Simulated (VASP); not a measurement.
# Cr3Rh (Fm-3m) in VASP: relaxation of cell and atoms with PBE

Aim: the relaxation of cell and atoms of Cr3Rh with PBE.

Everything below comes from runs of VASP 6.6.1. Logs are shortened: lines on timing, memory, paths and dates and some standing lists are left out, and cuts for length are marked.

## Step 1: The cell of the first run

It takes space group Fm-3m (No. 225, cubic). The conventional cell has a = 5.925 Å, b = 5.925 Å, c = 5.925 Å, α = 90.00°, β = 90.00°, γ = 90.00°. Within 3.4 Å of Cr (site symmetry -43m) lie 10 Cr at 2.57 to 2.96 Å and 4 Rh at 2.57 Å. Within 3.4 Å of Cr (site symmetry m-3m) lie 8 Cr at 2.57 Å and 6 Rh at 2.96 Å. Within 3.4 Å of Rh (site symmetry m-3m) lie 14 Cr at 2.57 to 2.96 Å.

## Step 2: Relaxation of cell and atoms, PBE, collinear spin, ferromagnetic start

INCAR

```
PREC = Accurate
ENCUT = 500
EDIFF = 1E-7
ISMEAR = 0
SIGMA = 0.1
LREAL = F
LASPH = T
NELM = 200
ALGO = Normal
ISIF = 3
LWAVE = F
LCHARG = F
ISPIN = 2
MAGMOM = 3 3 3 0
LORBIT = 11
LMAXMIX = 4
GGA = PE
IBRION = 2
NSW = 80
EDIFFG = -0.01
GGA_COMPAT = F
NELMIN = 4
```

KPOINTS

```
Automatic mesh
0
Gamma
  12 12 12
```

POSCAR

```
Cr3Rh
1.0
    0.0000000000      2.9623899571      2.9623899571
    2.9623899571      0.0000000000      2.9623899571
    2.9623899571      2.9623899571      0.0000000000
Cr Rh
3 1
Direct
    0.2500000000      0.2500000000      0.2500000000
    0.7500000000      0.7500000000      0.7500000000
    0.5000000000      0.5000000000      0.5000000000
    0.0000000000      0.0000000000      0.0000000000
```

Potentials or basis: VASP PAW PBE potentials, release 64 (Cr_pv, Rh_pv).

The run is started by

```bash
> cat potpaw_PBE.64/Cr_pv/POTCAR potpaw_PBE.64/Rh_pv/POTCAR > POTCAR
> mpirun -np 1 vasp_std > vasp.out
```

OUTCAR:

```text
PREC = Accurate
   ENCUT = 500
   EDIFF = 1E-7
   ISMEAR = 0
   LREAL = F
   LASPH = T
   NELM = 200
   ISIF = 3
   ISPIN = 2
   LORBIT = 11
   GGA = PE
   IBRION = 2
   NSW = 80
   EDIFFG = -0.01
   NELMIN = 4

 ion  position               nearest neighbor table
   1  0.250  0.250  0.250-   4 2.57   4 2.57   4 2.57   3 2.57   4 2.57   3 2.57   3 2.57   3 2.57
                             2 2.96   2 2.96   2 2.96   2 2.96   2 2.96   2 2.96
   2  0.750  0.750  0.750-   3 2.57   3 2.57   3 2.57   3 2.57   4 2.57   4 2.57   4 2.57   4 2.57
                             1 2.96   1 2.96   1 2.96   1 2.96   1 2.96   1 2.96
   3  0.500  0.500  0.500-   1 2.57   1 2.57   1 2.57   1 2.57   2 2.57   2 2.57   2 2.57   2 2.57
                             4 2.96   4 2.96   4 2.96   4 2.96   4 2.96   4 2.96
   4  0.000  0.000  0.000-   2 2.57   2 2.57   2 2.57   1 2.57   2 2.57   1 2.57   1 2.57   1 2.57
                             3 2.96   3 2.96   3 2.96   3 2.96   3 2.96   3 2.96

  LATTYP: Found a face centered cubic cell.
 ALAT       =     5.9247799142

  Lattice vectors:

 A1 = (   0.0000000000,   2.9623899571,   2.9623899571)
 A2 = (   2.9623899571,   0.0000000000,   2.9623899571)
 A3 = (   2.9623899571,   2.9623899571,   0.0000000000)

Analysis of symmetry for initial positions (statically):
=====================================================================
 Subroutine PRICEL returns:
 Original cell was already a primitive cell.

 Routine SETGRP: Setting up the symmetry group for a
 face centered cubic supercell.

 Subroutine GETGRP returns: Found 48 space group operations
 (whereof 48 operations were pure point group operations)
 out of a pool of 48 trial point group operations.

The static configuration has the point symmetry O_h .

Analysis of symmetry for dynamics (positions and initial velocities):
=====================================================================
 Subroutine PRICEL returns:
 Original cell was already a primitive cell.

 Routine SETGRP: Setting up the symmetry group for a
 face centered cubic supercell.

 Subroutine GETGRP returns: Found 48 space group operations
 (whereof 48 operations were pure point group operations)
 out of a pool of 48 trial point group operations.

The dynamic configuration has the point symmetry O_h .

Analysis of structural, dynamic, and magnetic symmetry:
=====================================================================
 Subroutine PRICEL returns:
 Original cell was already a primitive cell.

 Routine SETGRP: Setting up the symmetry group for a
 face centered cubic supercell.

 Subroutine GETGRP returns: Found 48 space group operations
 (whereof 48 operations were pure point group operations)
 out of a pool of 48 trial point group operations.

The overall configuration has the point symmetry O_h .

 Subroutine INISYM returns: Found 48 space group operations
 (whereof 48 operations are pure point group operations),
 and found     1 'primitive' translations

----------------------------------------------------------------------------------------

                                     Primitive cell

  volume of cell :      51.9944

  direct lattice vectors                    reciprocal lattice vectors
     0.000000000  2.962389957  2.962389957    -0.168782641  0.168782641  0.168782641
     2.962389957  0.000000000  2.962389957     0.168782641 -0.168782641  0.168782641
     2.962389957  2.962389957  0.000000000     0.168782641  0.168782641 -0.168782641

  length of vectors
     4.189452054  4.189452054  4.189452054     0.292340109  0.292340109  0.292340109

  position of ions in fractional coordinates (direct lattice)
     0.250000000  0.250000000  0.250000000
     0.750000000  0.750000000  0.750000000
     0.500000000  0.500000000  0.500000000
     0.000000000  0.000000000  0.000000000

  ion indices of the primitive-cell ions
   primitive index   ion index
                 1           1
                 2           2
                 3           3
                 4           4

----------------------------------------------------------------------------------------

 KPOINTS: Automatic mesh

Automatic generation of k-mesh.
 Grid dimensions read from file:
 generate k-points for:   12   12   12

 Generating k-lattice:

  Cartesian coordinates                     Fractional coordinates (reciprocal lattice)
    -0.014065220  0.014065220  0.014065220     0.083333333  0.000000000  0.000000000
     0.014065220 -0.014065220  0.014065220     0.000000000  0.083333333  0.000000000
     0.014065220  0.014065220 -0.014065220     0.000000000  0.000000000  0.083333333

  Length of vectors
     0.024361676  0.024361676  0.024361676

  Shift w.r.t. Gamma in fractional coordinates (k-lattice)
     0.000000000  0.000000000  0.000000000

 Subroutine IBZKPT returns following result:
 ===========================================

 Found     72 irreducible k-points:

 Following reciprocal coordinates:
            Coordinates               Weight
  0.000000  0.000000  0.000000      1.000000
  0.083333  0.000000  0.000000      8.000000
  0.166667  0.000000  0.000000      8.000000
  0.250000  0.000000  0.000000      8.000000
  0.333333  0.000000  0.000000      8.000000
  0.416667  0.000000  0.000000      8.000000
[... 16 lines left out ...]
  0.500000  0.166667  0.000000     24.000000
 -0.416667  0.166667  0.000000     24.000000
 [... further k-points ...]
   k-points           NKPTS =     72   k-points in BZ     NKDIM =     72   number of bands    NBANDS=     35
   number of dos      NEDOS =    301   number of ions     NIONS =      4
   total plane-waves  NPLWV =  32768
   dimension x,y,z NGX =    32 NGY =   32 NGZ =   32
   dimension x,y,z NGXF=    64 NGYF=   64 NGZF=   64
   ions per type =               3   1
   NGX,Y,Z   is equivalent  to a cutoff of  12.70, 12.70, 12.70 a.u.
   NGXF,Y,Z  is equivalent  to a cutoff of  25.40, 25.40, 25.40 a.u.
 SYSTEM =  unknown system
   PREC   = accura    normal or accurate (medium, high low for compatibility)
   ISTART =      0    job   : 0-new  1-cont  2-samecut
   ICHARG =      2    charge: 1-file 2-atom 10-const
   ISPIN  =      2    spin polarized calculation?
   LNONCOLLINEAR =      F non collinear calculations
   LSORBIT =      F    spin-orbit coupling
   LASPH  =      T    aspherical Exc in radial PAW
   ENCUT  =  500.0 eV  36.75 Ry    6.06 a.u.   7.64  7.64  7.64*2*pi/ulx,y,z
   NELM   =    200;   NELMIN=  4; NELMDL= -5     # of ELM steps
   EDIFF  = 0.1E-06   stopping-criterion for ELM
   LREAL  =      F    real-space projection
   EDIFFG = -.1E-01   stopping-criterion for IOM
   NSW    =     80    number of steps for IOM
   IBRION =      2    ionic relax: 0-MD 1-quasi-New 2-CG
   NFREE  =      1    steps in history (QN), initial steepest desc. (CG)
   ISIF   =      3    stress and relaxation
   ISYM   =      2    0-nonsym 1-usesym 2-fastsym
   POTIM  = 0.5000    time-step for ionic-motion
   TEBEG  =    0.0;   TEEND  =   0.0 temperature during run
   PSTRESS=    0.0 pullay stress
   NELECT =      51.0000    total number of electrons
   NUPDOWN=      -1.0000    fix difference up-down
   EMIN   =  10.00;   EMAX   =-10.00  energy-range for DOS
   EFERMI =   0.00;   METHOD = LEGACY
   ISMEAR =     0;   SIGMA  =   0.10  broadening in eV -4-tet -1-fermi 0-gaus
   EFERMI_NEDOS =   21; number of points for ismear=-14 and -15
   IALGO  =     38    algorithm
   IMIX   =      4    mixing-type and parameters
     AMIX     =   0.40;   BMIX     =  1.00
     AMIX_MAG =   1.60;   BMIX_MAG =  1.00
  volume/ion in A,a.u.               =      13.00        87.72
  Fermi-wavevector in a.u.,A,eV,Ry     =   1.626595  3.073818 35.998431  2.645810
  Thomas-Fermi vector in A             =   2.719528
   LORBIT       =     11    0 simple, 1 ext, 2 COOP (PROOUT), +10 PAW based schemes
   GGA     = PE    functional components
   LHFCALC =     F    Hartree Fock is set to
   AEXX    =    0.0000 exact exchange contribution
   IVDW    =     0    specifies the selected vdW correction
   LEPSILON=     F    determine dielectric tensor
   LRPA    =     F    only Hartree local field effects (RPA)
 conjugate gradient relaxation of ions
 spin polarized calculation
 Gauss-broadening in eV      SIGMA  =   0.10
  energy-cutoff  :      500.00
  volume of cell :       51.99
 maximum number of plane-waves:      1363
   NGX = 15   NGY = 15   NGZ = 15

--------------------------------------- Ionic step        1  -------------------------------------------

 number of electron      50.9999959 magnetization       2.9244807

 Free energy of the ion-electron system (eV)
  ---------------------------------------------------
  ext. energy  EPLUGINS =         0.00000000
  ---------------------------------------------------
  free energy    TOTEN  =       -35.34619443 eV

  energy without entropy =      -35.32142642  energy(sigma->0) =      -35.33381042

------------------------ aborting loop because EDIFF is reached ----------------------------------------

  FORCE on cell =-STRESS in cart. coord.  units (eV):
  Direction    XX          YY          ZZ          XY          YZ          ZX
  --------------------------------------------------------------------------------------
  -------------------------------------------------------------------------------------
  Total        0.0673886      0.0673886      0.0673886      0.0000000      0.0000000      0.0000000
  in kB        2.0765413      2.0765413      2.0765413      0.0000000      0.0000000      0.0000000
  external PRESSURE =       2.0765413 kB  Pullay stress =       0.0000000 kB
[... 61 lines left out ...]
  energy  without entropy=      -35.3212545429  energy(sigma->0) =      -35.33373185

--------------------------------------- Ionic step        3  -------------------------------------------

 number of electron      50.9999959 magnetization       2.9267194

 Free energy of the ion-electron system (eV)
  ---------------------------------------------------
  ext. energy  EPLUGINS =         0.00000000
  ---------------------------------------------------
  free energy    TOTEN  =       -35.34623831 eV

  energy without entropy =      -35.32136950  energy(sigma->0) =      -35.33380391

 E-fermi :  10.4206     XC(G=0): -13.2949

 val. band max:       10.4201960227   @ k =   0.5000   0.1667   0.0833
 cond. band min:      10.4236267982   @ k =  -0.2500   0.4167   0.1667
 fundamental gap:      0.0034307755
 Fermi energy:        10.4205885475

 spin component 1

 k-point     1 :       0.0000    0.0000    0.0000
  band No.  band energies     occupation
      1     -36.4815      1.00000
      2     -36.4815      1.00000
      3     -36.4815      1.00000
      4     -33.6419      1.00000
      5     -33.6419      1.00000
      6     -33.6419      1.00000
[... 901 lines left out ...]
     34      12.4868      0.00000
     35      15.4267      0.00000

 [... further k-points ...]

 spin component 2

 k-point     1 :       0.0000    0.0000    0.0000
  band No.  band energies     occupation
      1     -36.1155      1.00000
      2     -36.1155      1.00000
      3     -36.1155      1.00000
      4     -33.4005      1.00000
      5     -33.4005      1.00000
      6     -33.4005      1.00000
[... 934 lines left out ...]
  FREE ENERGIE OF THE ION-ELECTRON SYSTEM (eV)
  ---------------------------------------------------
  free  energy   TOTEN  =       -35.3462383108 eV

  energy  without entropy=      -35.3213695049  energy(sigma->0) =      -35.33380391

 reached required accuracy - stopping structural energy minimisation

 total charge

# of ion       s       p       d       tot
------------------------------------------
    1        0.388   6.331   4.105  10.824
    2        0.388   6.331   4.105  10.824
    3        0.388   6.313   4.144  10.845
    4        0.458   6.340   7.129  13.927
--------------------------------------------------
tot          1.621  25.315  19.484  46.419

 magnetization (x)

# of ion       s       p       d       tot
------------------------------------------
    1        0.015   0.013   2.062   2.090
    2        0.015   0.013   2.062   2.090
    3       -0.020  -0.023  -1.710  -1.753
    4       -0.005   0.003   0.418   0.416
--------------------------------------------------
tot          0.005   0.006   2.832   2.843
```

It took 13 min on 1 thread of Intel Xeon 8259CL, shared host; peak memory 0.34 GiB.

Results:

```
Free energy                                           : -35.3462 eV
Relaxed volume                                        : 13.02 Å³/atom
Relaxed cell                                          : a = 4.191 Å, b = 4.191 Å, c = 4.191 Å, α = 60.00°, β = 60.00°, γ = 60.00°
Space group after relaxing (to 0.1 Å)                 : Fm-3m (No. 225)
Energy gained by relaxing                             : 0.0 meV/atom
Ionic steps                                           : 3
Pressure after relaxing                               : 0.0 GPa
Net moment                                            : 2.93 μB per cell
Site moments                                          : Cr +2.09, -1.75 (each value once); Rh +0.42 μB
Valence electrons inside the program's atomic spheres : Cr 10.82, 10.85 (each value once); Rh 13.93
```

Final structure:
```
Cr Rh
1.0
     0.00000    2.96370    2.96370
     2.96370    0.00000    2.96370
     2.96370    2.96370    0.00000
Cr Rh
3 1
Direct
  0.25000 0.25000 0.25000
  0.75000 0.75000 0.75000
  0.50000 0.50000 0.50000
  0.00000 0.00000 0.00000
```
